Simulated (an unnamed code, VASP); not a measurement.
**Cross-check of BP between VASP and the unnamed code**

Aim: how closely do two programs agree when they are given the same cell, functional and k mesh? The cell is generated by rule, not measured, and may not be a known phase. The structure shown is the end of the unnamed-code relaxation below.

Calculated with the unnamed code; plane waves, with VASP 6.6.1 beside it; PBE.

## 1. Set-up

It takes space group F-43m (No. 216, cubic). Conventional cell: a = 4.549 Å, b = 4.549 Å, c = 4.549 Å, α = 90.00°, β = 90.00°, γ = 90.00°. Nearest to B lie 4 P at 1.97 Å. Nearest to P lie 4 B at 1.97 Å. Farther neighbours are not listed. That group holds within 0.01 Å; judged at 0.001 Å it is I-4m2 (No. 119).

## 2. The unnamed code: relaxation, PBE

The unnamed code runs on its default PAW (the set named soft_2) files.

This run makes the geometry at which the two programs are then compared.

input.yaml

```yaml
crystal:
  lattice:
    - [3.217, 0.0, 0.0]
    - [0.0, 3.217, 0.0]
    - [0.0, 0.0, 4.5503324789]
  atoms:
    - { symbol: B, position: [0.0, 0.0, 0.0] }
    - { symbol: P, position: [0.5, 0.0, 0.25] }
    - { symbol: B, position: [0.5, 0.5, 0.5] }
    - { symbol: P, position: [0.0, 0.5, 0.75] }
kpoints:
  mp_grid: { grid: [8, 8, 6] }
scf:
  occupations: { method: fixed }
  max_iter: 120
hamiltonian:
  xc: pbe
output: {}
relax:
  f_tol: 0.01
  max_steps: 40
  cell: { fix: [a, b, angles] }
```

The run is started by

```console
> dft run input.yaml --threads 4 --pin off --max-ram 10240MiB --backend cpu --events-out ev --progress --plain --runs-dir out
```

Numbers of over 12 decimals in the logs are rounded to 6 here.

The program printed:

```text
Engine: dft, x86_64-unknown-linux-gnu
Pseudopotentials: kind: paw
Pseudopotential: B, paw, valence charge 3, recommended cutoff 420 eV (normal), B.paw
Pseudopotential: P, paw, valence charge 5, recommended cutoff 420 eV (normal), P.paw
Functional definition: PBE
  parameter kappa = 0.804
  parameter beta = 0.066725
  exchange = pbe_x(kappa = kappa, mu = beta*pi^2/3)
  correlation = pbe_c(beta = beta)
Crystal: 4 atoms, lattice volume = 47.092 Å³
Basis set: ecut = 420 eV, 919 PW (Γ), exchange–correlation on 48×48×64 points (8 copies of the dense FFT grid, shifted against one another)
Bands: 12, of which v1, the nominal top of the filled ones, is band 8 counted from 1 (7 counted from 0)
Symmetry: 16 space group operations
Space group: I-4m2 (ITA 119), of the structure as read, at distance tolerance 3.6e-5 Å
k-points: 60 of 384 (time reversal used)
Non-local potential: B, projectors of the file, l = 0: 2, l = 1: 2, l = 2: 1
Non-local potential: P, projectors of the file, l = 0: 2, l = 1: 2, l = 2: 2
PAW form: soft (Blöchl's): semilocal exchange-correlation on the pseudo side does not see the compensation charge
PAW one-centre angular grid: B, 110 points (default); XC on 64 Gauss nodes
PAW one-centre angular grid: P, 110 points (default); XC on 64 Gauss nodes
Initial density: superposition of atomic densities (neutral atoms: chi_scale 0, normalization atom), corrected by the library's trained network
Initial wavefunctions: pseudopotential atomic-orbital guess
Functional: x = pbe(κ = 0.804, μ = 0.219515), c = pbe(β = 0.066725)
SCF iter   1: F=—  HF=-1824.892567 eV  |F-HF|=—  |Δ(HF+E_count)|=         —  Δρ=1.37e-3  dr2=6.92e-4  ethr=1.77e-3  ⟨swp⟩=4.9  Hψ=4210  notcnv=0  defer=113
preconditioner: auto → none  [insulator: Δε(μ)=1.247 eV  Ē_g=10.769 eV  n_scr=6 (ndim 8)  ℏωp=21.6 eV  f_vac=0.000  ε∞_Penn≈5.0]
SCF iter   2: F=—  HF=-1824.893072 eV  |F-HF|=—  |Δ(HF+E_count)|=   5.05e-4  Δρ=6.56e-4  dr2=1.48e-4  ethr=4.32e-6  ⟨swp⟩=2.5  Hψ=1799  notcnv=0  defer=120
SCF iter   3: F=—  HF=-1824.893074 eV  |F-HF|=—  |Δ(HF+E_count)|=   2.10e-6  Δρ=3.26e-4  dr2=1.45e-5  ethr=9.27e-7  ⟨swp⟩=2.7  Hψ=1186  notcnv=0  defer=117
SCF iter   4: F=—  HF=-1824.893112 eV  |F-HF|=—  |Δ(HF+E_count)|=   3.78e-5  Δρ=6.37e-5  dr2=2.05e-6  ethr=9.04e-8  ⟨swp⟩=2.0  Hψ=1200  notcnv=0  defer=101
iter 5 did not close the SCF: its close was put off for the readings that it lacked (scf_convergence_deferred on its scf_iter line)
SCF iter   5: F=-1824.893111 eV  HF=-1824.893111 eV  |F-HF|=9.22e-9  |Δ(HF+E_count)|=   1.99e-7  Δρ=7.69e-6  dr2=2.55e-8  ethr=1.28e-8  ⟨swp⟩=2.6  Hψ=1212  notcnv=0  defer=101
SCF iter   6: F=-1824.893111 eV  HF=-1824.893111 eV  |F-HF|=7.58e-10  |Δ(HF+E_count)|=   4.30e-9  Δρ=1.74e-6  dr2=1.45e-9  ethr=1.60e-10  ⟨swp⟩=2.1  Hψ=2645  notcnv=0
SCF 1 converged in 6 iterations: F = -1824.893111 eV  dr2 = 1.45e-9
  greatest PAW one-centre occupation: 0.774 electrons in one spin orbital (limit 2), on the P atom at site 3 (counted from 0), in its partial waves of l = 0
relax step   1: F+E_penalty+E_count = -1824.89311131 eV  Δ(F+E_penalty+E_count) = +0.000e0 eV  max|allowed force component| = 9.714e-17 eV/Å  Δτ_max = 0.0000 Å  P = -0.142 GPa  Ω = 47.092 Å³  fix = [a, b, alpha, beta, gamma]  reactions: a -0.110, b -0.110 GPa  (6 SCF iters, dr2 threshold 1.00e-7 eV, accepted)
[...]
relax step   2: F+E_penalty+E_count = -1824.89314899 eV  Δ(F+E_penalty+E_count) = -3.768e-5 eV  max|allowed force component| = 8.674e-17 eV/Å  Δτ_max = 0.0000 Å  P = -0.056 GPa  Ω = 47.067 Å³  energy of the carried Pulay correction = +1.996e-5 eV  fix = [a, b, alpha, beta, gamma]  reactions: a -0.072, b -0.072 GPa  (3 SCF iters, dr2 threshold 1.04e-7 eV, accepted)
[...]
relax step   3: F+E_penalty+E_count = -1824.89313453 eV  Δ(F+E_penalty+E_count) = +1.446e-5 eV  max|allowed force component| = 9.194e-17 eV/Å  Δτ_max = 0.0000 Å  P = -0.056 GPa  Ω = 47.067 Å³  fix = [a, b, alpha, beta, gamma]  reactions: a -0.072, b -0.072 GPa  stress off target by 2.56e-2 GPa on what of the cell is left free  SCF on the basis re-selected at this cell (its energy is not comparable with the rows above)  (4 SCF iters)
basis re-selected at this cell: Δ(F+E_penalty+E_count) = +1.446e-5 eV, ΔP = -0.000 GPa vs the last step (what re-selecting the basis moved, of the pressure what is left beyond the Pulay correction that the steps carried, after the strain that the cell walked since its last selection, with what the two solves' SCF thresholds leave and, on support functions, any second-order correction that the steps lacked; it is no m [...]
SCF converged after 4 iterations
Free energy (F): -1824.893135 eV
Harris-Foulkes:  -1824.893135 eV  (|F-HF|=1.14e-11)
Internal energy: -1824.893135 eV  (E = F + TS)
E sigma→0 (E₀):  -1824.893135 eV
Fermi energy:    9.167874 eV
--- Per-component energies (eV) ---
  E_band       = 43.234496
  E_kinetic    = 242.678063
  E_local      = -136.851451  (includes V_loc(G=0)·N_el)
  E_nonlocal   = 89.957847
  E_hartree    = 34.290457
  E_xc         = -189.475948
  E_vxc        = -200.747307  (∫ρ·V_xc dr)
  E_paw        = -1295.889119  (= ΣΔE_a)
  E_vpaw       = -20.383549  (= ΣTr[D̂ρ^β])
  E_aug_tail   = 0.000001  (compensation charges beyond the density's cutoff)
  E_ewald      = -569.602984
  E_smearing   = -0.000000  (= −TS)
  E_closure    = -0.000000  (closes the sum)
  Σ components = -1824.893135   (vs F -1824.893135, Δ=0.00e0)
--- Forces (eV/Å), atoms counted from 1 ---
  atom   1  B      0.00000000     0.00000000     0.00000000
  atom   2  P      0.00000000    -0.00000000    -0.00000000
  atom   3  B      0.00000000     0.00000000     0.00000000
  atom   4  P      0.00000000    -0.00000000    -0.00000000
  max |Σ_I F_I| component: 5.97e-16 eV/Å
--- Stress (GPa, compression-positive) ---
       -0.071933       0.000000      -0.000000
        0.000000      -0.071933       0.000000
       -0.000000      -0.000000      -0.025569
  P = ⅓ Tr σ = -0.0565 GPa (-0.565 kbar)
--- Relaxed structure (2 steps of the walk, 2 accepted, 1 SCFs on fresh bases) ---
  F+E_penalty+E_count = -1824.89313453 eV   max|allowed force component| = 9.194e-17 eV/Å   (the final SCF, on the basis selected at the relaxed cell)
  cell:  # Å, volume = 47.0670 Å³
    - [3.217, 0.0, 0]
    - [0.0, 3.217, 0.0]
    - [0, 0.0, 4.547935]
  atoms:
    - { symbol: B, position: [0, 0, 0] }
    - { symbol: P, position: [0.5, 0, 0.25] }
    - { symbol: B, position: [0.5, 0.5, 0.5] }
    - { symbol: P, position: [0, 0.5, 0.75] }
```

Wall time 2.5 s (4 threads of Intel Xeon Platinum 8488C (Sapphire Rapids), shared host); peak memory 0.43 GiB.

## 3. VASP: single point, PBE

The same cell, functional and mesh now go to VASP, with its own data sets.

Lines of VASP's logs that name or quote its potential files are left out.

INCAR

```
SYSTEM = BP
PREC = Accurate
ENCUT = 500
EDIFF = 1E-06
NELM = 120
ISMEAR = 0
SIGMA = 0.01
LREAL = .FALSE.
ALGO = Normal
GGA = PE
NBANDS = 14
LORBIT = 11
LWAVE = .FALSE.
LCHARG = .FALSE.
ISIF = 2
LASPH = .TRUE.
GGA_COMPAT = .FALSE.
EFERMI = MIDGAP
```

POSCAR

```
BP
1.0
    3.2170000000      0.0000000000      0.0000000000
    0.0000000000      3.2170000000      0.0000000000
    0.0000000000      0.0000000000      4.5479347705
B P
2 2
Direct
    0.0000000000      0.0000000000      0.0000000000
    0.5000000000      0.5000000000      0.5000000000
    0.5000000000      0.0000000000      0.2500000000
    0.0000000000      0.5000000000      0.7500000000
```

KPOINTS

```
Automatic mesh
0
Gamma
8 8 6
0 0 0
```

The projector-augmented-wave data sets are B and P (PBE family, release 64).

The run is started by

```console
> mpirun -np 1 vasp_std
```

The program printed:

```text
[banner, memory and clock lines left out]
running    1 mpi-ranks, on    1 nodes
 distrk:  each k-point on    1 cores,    1 groups
 distr:  one band on    1 cores,    1 groups

 POSCAR found type information on POSCAR B P
 POSCAR found :  2 types and       4 ions
 LDA part: xc-table for (Slater+PW92), standard interpolation
 POSCAR, INCAR and KPOINTS ok, starting setup
 FFT: planning ... GRIDC
 FFT: planning ... GRID_SOFT
 FFT: planning ... GRID
 WAVECAR not read
 entering main loop
       N       E                     dE             d eps       ncg     rms          rms(c)
DAV:   1     0.319221328841E+02    0.31922E+02   -0.68914E+03  1680   0.989E+02
DAV:   2    -0.248720698711E+02   -0.56794E+02   -0.51684E+02  2354   0.161E+02
DAV:   3    -0.272236556280E+02   -0.23516E+01   -0.23300E+01  2226   0.312E+01
DAV:   4    -0.272445409284E+02   -0.20885E-01   -0.20879E-01  1968   0.348E+00
DAV:   5    -0.272448352141E+02   -0.29429E-03   -0.29424E-03  2244   0.387E-01    0.101E+01
DAV:   6    -0.260489586939E+02    0.11959E+01   -0.16265E+00  2088   0.791E+00    0.559E+00
DAV:   7    -0.258739896330E+02    0.17497E+00   -0.40331E-01  2218   0.382E+00    0.168E+00
DAV:   8    -0.258592160647E+02    0.14774E-01   -0.41881E-02  2052   0.137E+00    0.274E-01
DAV:   9    -0.258598762426E+02   -0.66018E-03   -0.20206E-03  2130   0.313E-01    0.111E-01
DAV:  10    -0.258601836233E+02   -0.30738E-03   -0.31946E-04  1986   0.122E-01    0.352E-02
DAV:  11    -0.258602356083E+02   -0.51985E-04   -0.64288E-05  2082   0.561E-02    0.361E-02
DAV:  12    -0.258602371602E+02   -0.15520E-05   -0.69862E-06  2034   0.167E-02    0.956E-03
DAV:  13    -0.258602369069E+02    0.25331E-06   -0.46134E-07  1308   0.450E-03
   1 F= -.25860237E+02 E0= -.25860237E+02  d E =0.000000E+00
```

Hardware: 1 MPI rank of Intel Xeon Platinum 8259CL at 2.50GHz (Skylake/Cascade Lake), shared host.

From OUTCAR (step 3):

```text
ion  position               nearest neighbor table
   1  0.000  0.000  0.000-   3 1.97   4 1.97   4 1.97   3 1.97
   2  0.500  0.500  0.500-   3 1.97   4 1.97   3 1.97   4 1.97
   3  0.500  0.000  0.250-   1 1.97   2 1.97   2 1.97   1 1.97
   4  0.000  0.500  0.750-   1 1.97   2 1.97   1 1.97   2 1.97

  LATTYP: Found a simple tetragonal cell.
 ALAT       =     3.2170000000
 C/A-ratio  =     1.4137192324

 Subroutine GETGRP returns: Found  8 space group operations
 (whereof  8 operations were pure point group operations)

The static configuration has the point symmetry D_2d.

 Found     60 irreducible k-points:

   k-points           NKPTS =     60   k-points in BZ     NKDIM =     60   number of bands    NBANDS=     14

   dimension x,y,z NGX =    24 NGY =   24 NGZ =   36
   dimension x,y,z NGXF=    48 NGYF=   48 NGZF=   72

   ENCUT  =  500.0 eV  36.75 Ry    6.06 a.u.   5.87  5.87  8.29*2*pi/ulx,y,z

   NELECT =      16.0000    total number of electrons

 k-points in reciprocal lattice and weights: Automatic mesh
   0.00000000  0.00000000  0.00000000       0.003
   0.12500000  0.00000000  0.00000000       0.010
   0.25000000  0.00000000  0.00000000       0.010
   0.37500000  0.00000000  0.00000000       0.010
   0.50000000  0.00000000  0.00000000       0.005
   0.12500000  0.12500000  0.00000000       0.010
   0.25000000  0.12500000  0.00000000       0.021
   0.37500000  0.12500000  0.00000000       0.021
   0.50000000  0.12500000  0.00000000       0.010
[...]
0.50000000  0.37500000  0.50000000       0.010
   0.50000000  0.50000000  0.50000000       0.003

 average (electrostatic) potential at core
       1 -24.8953       2 -24.8953       3 -81.3619       4 -81.3619

 E-fermi :   7.9697

 k-point     1 :       0.0000    0.0000    0.0000
  band No.  band energies     occupation
    ...
      4       3.2568      2.00000
      5       3.2568      2.00000
      6       7.3462      2.00000
      7       7.3462      2.00000
      8       7.3495      2.00000
      9       8.6913      0.00000
     10       9.0099      0.00000
     11      10.7360      0.00000
     12      10.7380      0.00000
     13      10.7380      0.00000
    ...

 k-point     2 :       0.1250    0.0000    0.0000
  band No.  band energies     occupation
    ...
      4       2.3244      2.00000
      5       3.4119      2.00000
      6       6.2265      2.00000
      7       6.5943      2.00000
      8       7.2488      2.00000
      9       8.9924      0.00000
     10      10.3447      0.00000
     11      10.9246      0.00000
     12      11.1442      0.00000
     13      11.4735      0.00000
    ...

 k-point     3 :       0.2500    0.0000    0.0000
  band No.  band energies     occupation
    ...
      4       1.1708      2.00000
      5       3.8637      2.00000
      6       4.3044      2.00000
      7       5.0771      2.00000
      8       6.9066      2.00000
      9       9.4987      0.00000
     10      11.4849      0.00000
     11      11.7964      0.00000
     12      12.4202      0.00000
     13      13.3319      0.00000
    ...

  Total       -0.0851528     -0.0851528     -0.0714761      0.0000000     -0.0000000      0.0000000
  in kB       -2.8986321     -2.8986321     -2.4330722      0.0000000     -0.0000000      0.0000000
  external PRESSURE =      -2.7434454 kB  Pullay stress =       0.0000000 kB

  energy-cutoff  :      500.00
  volume of cell :       47.07
      direct lattice vectors                 reciprocal lattice vectors
     3.217000000  0.000000000  0.000000000     0.310848617  0.000000000  0.000000000
     0.000000000  3.217000000  0.000000000     0.000000000  0.310848617  0.000000000
     0.000000000  0.000000000  4.547934771     0.000000000  0.000000000  0.219880023

 POSITION                                       TOTAL-FORCE (eV/Angst)
 -----------------------------------------------------------------------------------
      0.00000      0.00000      0.00000         0.000000     -0.000000      0.000000
      1.60850      1.60850      2.27397        -0.000000      0.000000     -0.000000
      1.60850      0.00000      1.13698         0.000000      0.000000      0.000000
      0.00000      1.60850      3.41095         0.000000      0.000000      0.000000
 -----------------------------------------------------------------------------------
    total drift:                               -0.000000      0.000000      0.000000

  FREE ENERGIE OF THE ION-ELECTRON SYSTEM (eV)
  ---------------------------------------------------
  free  energy   TOTEN  =       -25.8602369069 eV

  energy  without entropy=      -25.8602369069  energy(sigma->0) =      -25.86023691

 total charge
# of ion       s       p       d       tot
------------------------------------------
    1        0.666   1.265   0.000   1.931
    2        0.666   1.265   0.000   1.931
    3        0.992   1.572   0.000   2.565
    4        0.992   1.572   0.000   2.565
--------------------------------------------------
tot          3.317   5.675   0.000   8.992

[... 3 further parts left out ...]
```

The run ends at a pressure of -0.27 GPa.

## 4. Comparison

Known differences besides the potentials themselves: fixed occupations in the unnamed code, narrow Gaussian smearing in VASP; the cutoff is 420 eV in the unnamed code and 500 eV in VASP; the unnamed code's pressure holds a Pulay correction, VASP's none. Total energies have different zeros and are not compared.

The two programs side by side:

| quantity | unnamed code | VASP | difference |
| --- | --- | --- | --- |
| pressure (GPa) | -0.06 | -0.27 | +0.22 |
| gap on the k mesh (eV) | 1.244 | 1.240 | +0.004 |

A gap on the mesh is an upper bound, since the band edges may lie between its points.

## 5. What came out

| Quantity | Value |
| --- | --- |
| difference in gap on the k mesh (single point, PBE) | 0.0039 eV |

What this shows: The difference in gap on the k mesh is 0.0039 eV (single point, PBE), within the 0.08 eV picked in this series as the mark of a large difference. How closely two codes agree says nothing of how well the functional describes the real material.

[Lines on the potential files, build, host, timing and source positions are cut from VASP's logs without a mark.]

[Logs are printed without paths, hosts, clocks, repeated set-up lines and the standing remarks that a program may print on its own settings, such as how far it seeks lower states.]

[Hosts, paths, dates, database ids (printed as entryN), source tags and the programs' standing remarks are cut or masked in the printed files.]

[VASP runs that did not converge can be left out without a line of their own.]
